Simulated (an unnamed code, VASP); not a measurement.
**Cross-check of TiSe2 between VASP and the unnamed code**

Wanted: the spread between two codes on one cell, functional and k mesh. The cell is taken from a series of runs on this material, whose earlier steps may have relaxed, scaled, displaced or heated it; both programs get it as it stands.

Main program and level: unnamed code; plane waves, with VASP 6.6.1 beside it; PBEsol.

### 1. Set-up

The cell holds 3 atoms: 1 Ti and 2 Se. Cell: a = 3.535 Å, b = 3.483 Å, c = 29.927 Å, α = 90.0°, β = 90.0°, γ = 120.5°. Vacuum lies along c.

### 2. The unnamed code: zone-centre phonons, PBEsol

The unnamed code runs on its PAW soft_1 files.

Second derivatives magnify differences that forces hide, and they need a tight electronic threshold.

The input, input.yaml:

```yaml
crystal:
  lattice:
    - [3.5353405162, 0.0, 0.0]
    - [-1.7676702581, 3.0016614687, 0.0]
    - [0.0, 0.0, 29.9272]
  atoms:
    - { symbol: Ti, position: [0.0, 0.0, 0.3341441899] }
    - { symbol: Se, position: [0.334874945, 0.6697498901, 0.3854652896] }
    - { symbol: Se, position: [0.665125055, 0.3302501099, 0.2828230902] }
  periodic: [true, true, false]
kpoints:
  mp_grid: { grid: [15, 15, 1] }
hamiltonian:
  xc: pbesol
  pseudopotentials: { kind: paw, paw: { folder: soft_1 }, xc_functional: pbe }
scf:
  occupations: { method: methfessel_paxton, width: 0.2 }
output:
  eigenvalues: true
phonons:
  method: dfpt
```

On the command line:

```sh
dft run input.yaml --threads 4 --pin off --max-ram 16384MiB --backend cpu --events-out ev --progress --plain --runs-dir out
```

Numbers of over 12 decimals in the logs are rounded to 6 here.

What it wrote:

```text
Warning: crystal.symmetry: narrowed to the stabiliser of the run's FFT grids — unitary ops 4 → 2. A phonons.method: dfpt run fills in the rows of the dynamical matrix that it does not solve by its symmetry operations, which is exact only for operations that map its FFT grids onto themselves: filled in by any other, the frequencies could depend on the order in which like atoms are typed, or, by more than the grids' own error, on where the crystal sits among the grids' points. Excluded: 2 operations. The run can therefore solve more perturbations, solve them on more k-points, or both, and cost more. [rest of the remark cut]
Engine: dft, aarch64-unknown-linux-gnu
Pseudopotentials: kind: paw
Pseudopotential: Ti, paw, valence charge 12, recommended cutoff 420 eV (normal), soft_1/Ti.paw
Pseudopotential: Se, paw, valence charge 16, recommended cutoff 420 eV (normal), soft_1/Se.paw
Functional definition: PBEsol
  exchange = pbesol_x
  correlation = pbesol_c
Crystal: 3 atoms, lattice volume = 317.584 Å³
Basis set: ecut = 420 eV, 6175 PW (Γ), exchange–correlation on 48×48×432 points (8 copies of the dense FFT grid, shifted against one another)
Bands: 27, of which v1, the nominal top of the filled ones, is band 22 counted from 1 (21 counted from 0)
Symmetry: 4 space group operations
k-points: 64 of 225 (irreducible under 2 space group operations, time reversal used)
Non-local potential: Ti, projectors of the file, l = 0: 3, l = 1: 2, l = 2: 3, l = 3: 1
Non-local potential: Se, projectors of the file, l = 0: 2, l = 1: 2, l = 2: 3, l = 3: 1
PAW form: soft (Blöchl's): semilocal exchange-correlation on the pseudo side does not see the compensation charge
PAW frozen core: Ti, regenerated for the run's functional, and the local potential with it (the file was generated under x = pbe(κ = 0.804, μ = 0.219515), c = pbe(β = 0.066725))
PAW frozen core: Se, regenerated for the run's functional, and the local potential with it (the file was generated under x = pbe(κ = 0.804, μ = 0.219515), c = pbe(β = 0.066725))
PAW one-centre angular grid: Ti, 590 points (default); XC on 64 Gauss nodes
PAW one-centre angular grid: Se, 590 points (default); XC on 64 Gauss nodes
Initial density: superposition of atomic densities (neutral atoms: chi_scale 0, normalization atom)
Initial wavefunctions: pseudopotential atomic-orbital guess
Functional: x = pbesol(κ = 0.804, μ = 0.123457), c = pbesol(β = 0.046)
SCF iter   1: F=—  HF=-13326.241842 eV  |F-HF|=—  |Δ(HF+E_count)|=         —  Δρ=2.31e-2  dr2=2.09e0  ethr=3.10e-3  ⟨swp⟩=11.3  Hψ=9959  notcnv=0
preconditioner: auto → LDOS  [insulator: Δε(μ)=0.155 eV  Ē_g=7.682 eV  σ=0.200 eV  W_gap=0.55  n_scr=18 (ndim 8)  ℏωp=8.3 eV  f_vac=0.765  D(μ)=0.46/eV (n_scr^D=4)  ε∞_Penn≈2.2  β→1.0]
SCF iter   2: F=—  HF=-13326.769863 eV  |F-HF|=—  |Δ(HF+E_count)|=   5.28e-1  S|Δr|=    0.00e0  Δρ=3.49e-2  dr2=4.95e0  ethr=3.10e-3  ⟨swp⟩=4.1  Hψ=4873  notcnv=0  defer=6  recentre
SCF iter   3: F=—  HF=-13325.729172 eV  |F-HF|=—  |Δ(HF+E_count)|=    1.04e0  S|Δr|=    0.00e0  Δρ=9.59e-3  dr2=4.36e-1  ethr=3.10e-3  ⟨swp⟩=3.7  Hψ=4375  notcnv=0  defer=6
SCF iter   4: F=—  HF=-13325.670294 eV  |F-HF|=—  |Δ(HF+E_count)|=   5.89e-2  S|Δr|=    0.00e0  Δρ=1.99e-3  dr2=1.64e-2  ethr=9.91e-4  ⟨swp⟩=2.7  Hψ=2920  notcnv=0  defer=6
SCF iter   5: F=—  HF=-13325.664433 eV  |F-HF|=—  |Δ(HF+E_count)|=   5.86e-3  S|Δr|=    0.00e0  Δρ=2.91e-4  dr2=1.12e-4  ethr=3.72e-5  ⟨swp⟩=3.1  Hψ=3004  notcnv=0  defer=6
SCF iter   6: F=—  HF=-13325.664492 eV  |F-HF|=—  |Δ(HF+E_count)|=   5.96e-5  S|Δr|=    0.00e0  Δρ=3.01e-5  dr2=3.11e-6  ethr=2.54e-7  ⟨swp⟩=3.5  Hψ=3591  notcnv=0  defer=6
SCF iter   7: F=—  HF=-13325.664548 eV  |F-HF|=—  |Δ(HF+E_count)|=   5.57e-5  S|Δr|=    0.00e0  Δρ=7.44e-6  dr2=1.59e-7  ethr=7.06e-9  ⟨swp⟩=2.9  Hψ=3429  notcnv=0  defer=6
SCF iter   8: F=—  HF=-13325.664548 eV  |F-HF|=—  |Δ(HF+E_count)|=   4.48e-7  S|Δr|=    0.00e0  Δρ=2.41e-6  dr2=3.39e-8  ethr=3.61e-10  ⟨swp⟩=4.0  Hψ=4202  notcnv=0  defer=6
SCF iter   9: F=—  HF=-13325.664548 eV  |F-HF|=—  |Δ(HF+E_count)|=   1.91e-8  S|Δr|=    0.00e0  Δρ=6.06e-7  dr2=2.51e-9  ethr=7.72e-11  ⟨swp⟩=3.2  Hψ=3480  notcnv=0  defer=6
SCF iter  10: F=—  HF=-13325.664548 eV  |F-HF|=—  |Δ(HF+E_count)|=   4.50e-9  S|Δr|=    0.00e0  Δρ=7.94e-8  dr2=1.87e-11  ethr=5.70e-12  ⟨swp⟩=2.2  Hψ=2355  notcnv=0  defer=6
SCF iter  11: F=-13325.664548 eV  HF=-13325.664548 eV  |F-HF|=6.91e-11  |Δ(HF+E_count)|=   1.06e-9  S|Δr|=    0.00e0  Δρ=2.16e-8  dr2=3.69e-12  ethr=1.00e-12  ⟨swp⟩=14.2  Hψ=12498  notcnv=0
SCF 1 converged in 11 iterations: F = -13325.664548 eV  dr2 = 3.69e-12
  greatest PAW one-centre occupation: 1.000 electrons in one spin orbital (limit 2), on the Se atom at site 2 (counted from 0), in its partial waves of l = 2
DFPT response loops at Γ: preconditioner auto → none (partly filled bands, converged f_vac=0.773); β = 0.50; Broyden in place of MSR1
SCF converged after 11 iterations
Stability not checked: this state was not tested for a lower state beside it, because cold or Methfessel-Paxton smearing, or corrected tetrahedra, fill the levels in a way that the test cannot read (fill_not_monotonic; see scf.lower_state_search)
Free energy (F): -13325.664548 eV
Harris-Foulkes:  -13325.664548 eV  (|F-HF|=6.91e-11)
Internal energy: -13325.665991 eV  (E = F + TS)
E sigma→0 (E₀):  -13325.664909 eV
Entropy (-TS):   0.001443 eV (0.481 meV/atom)
Fermi energy:    -5.351247 eV
--- Per-component energies (eV) ---
  E_band       = -1579.343556
  E_kinetic    = 501.205066
  E_local      = -103152.582878  (includes V_loc(G=0)·N_el)
  E_nonlocal   = -644.722719
  E_hartree    = 51296.474380
  E_xc         = -284.665311
  E_vxc        = -325.940246  (∫ρ·V_xc dr)
  E_paw        = -5188.828483  (= ΣΔE_a)
  E_vpaw       = -550.250489  (= ΣTr[D̂ρ^β])
  E_aug_tail   = -0.000800  (compensation charges beyond the density's cutoff)
  E_ewald      = 44145.298465
  E_core_change = 2.156288  (= ΣΔE_core)
  E_smearing   = 0.001443  (= −TS)
  E_closure    = -0.000000  (closes the sum)
  Σ components = -13325.664548   (vs F -13325.664548, Δ=0.00e0)
--- Band table (eV; the first three rows and the last of 64) ---
  k-point 0: bands = [... 18 lower, -7.4931, -6.7904, -4.9189, -4.8599, -4.8347, -4.7206, -4.5244, -1.7129, ... 1 higher]
  k-point 1: bands = [... 18 lower, -7.6020, -6.5838, -5.4356, -5.3463, -4.6932, -4.4612, -4.2690, -1.9508, ... 1 higher]
  k-point 2: bands = [... 18 lower, -7.5698, -6.4079, -6.2881, -5.7765, -4.7679, -4.1225, -4.0387, -2.4409, ... 1 higher]
  k-point 63: bands = [... 18 lower, -8.2414, -8.0093, -7.7411, -6.9997, -4.4438, -3.9687, -3.7396, -2.7430, ... 1 higher]
--- Phonons (Γ-DFPT): 9 representative perturbations + reference, on 64 of 225 k-points (Σ response iterations 46) ---
  ASR residual: 2.254e-5 → 0.000e0 eV/Å²; symmetrization residual: 8.261e-6 eV/Å²
  The last average, over the group as it would stand without the narrowing to the FFT grids, took up to 1.760e-6 eV/Å² of the zone centre's force constants
  ASR residual per site (eV/Å²): 2.25e-5 7.91e-6 1.16e-5
  Γ frequencies (cm⁻¹): 0.00 0.00 0.00 129.69 133.59 136.60 137.39 191.96 301.34
  non-analytic LO–TO correction: not included (Born effective charges unavailable; polar crystals: no LO–TO splitting at Γ)
```

It took 5.3 min on 4 threads of Arm Neoverse N1, shared host; peak memory 2 GiB.

The column dr2 measures how far the density is from self-consistency, as an energy; F and HF (Harris–Foulkes) agree once it is small.

(Continued in part 2 of 2.)

[Lines on the potential files, build, host, timing and source positions are cut from VASP's logs without a mark.]

[Logs are printed without paths, hosts, clocks, repeated set-up lines and the standing remarks that a program may print on its own settings, such as how far it seeks lower states.]

[Hosts, paths, dates, database ids (printed as entryN), source tags and the programs' standing remarks are cut or masked in the printed files.]

[VASP runs that did not converge can be left out without a line of their own.]
